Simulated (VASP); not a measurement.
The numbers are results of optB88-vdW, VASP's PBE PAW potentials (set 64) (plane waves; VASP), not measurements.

A VASP calculation is set up with these files.

INCAR:
```
SYSTEM=Ag
PREC=Accurate; ENCUT=400; LREAL=.FALSE.
LASPH=.TRUE.
EDIFF=1E-6; NELM=100; ALGO=Normal
LMAXMIX=4
ISMEAR=1; SIGMA=0.1
GGA=BO; LUSE_VDW=.TRUE.; AGGAC=0.0
PARAM1=0.1833333333; PARAM2=0.22
ISIF=2
LWAVE=.FALSE.; LCHARG=.FALSE.
```

KPOINTS:
```
Automatic mesh
0
Gamma
14 14 14
0 0 0
```

### POSCAR
```
Ag
4.1717680
  0.0000000000   0.4762354954   0.5000000000
  0.4942091698   0.0000000000   0.5000000000
  0.4942091698   0.4762354954   0.0000000000
Ag
1
Direct
  0.0000000000   0.0000000000   0.0000000000
```

POTCAR, in this order: Ag (PBE.64 set). Program: vasp_std.

### Question
What will the output report for the number of irreducible k-points (NKPTS), number of bands (NBANDS), largest plane-wave count, number of space-group operations, FFT grid (NGX, NGY, NGZ)?

### Answer

number of irreducible k-points (NKPTS): 428
number of bands (NBANDS): 9
largest plane-wave count: 323
number of space-group operations: 8
FFT grid (NGX, NGY, NGZ): 20 × 20 × 20

The crystal is fcc Ag with its cell strained to face-centred orthorhombic, which leaves 8 space-group operations. The cell was not relaxed at this level. The run is one of a series of settings (AGGAC = 0.0, GGA = BO, LUSE_VDW = .TRUE., PARAM1 = 0.1833333333, PARAM2 = 0.22 against the base run), some of them coarse on purpose.
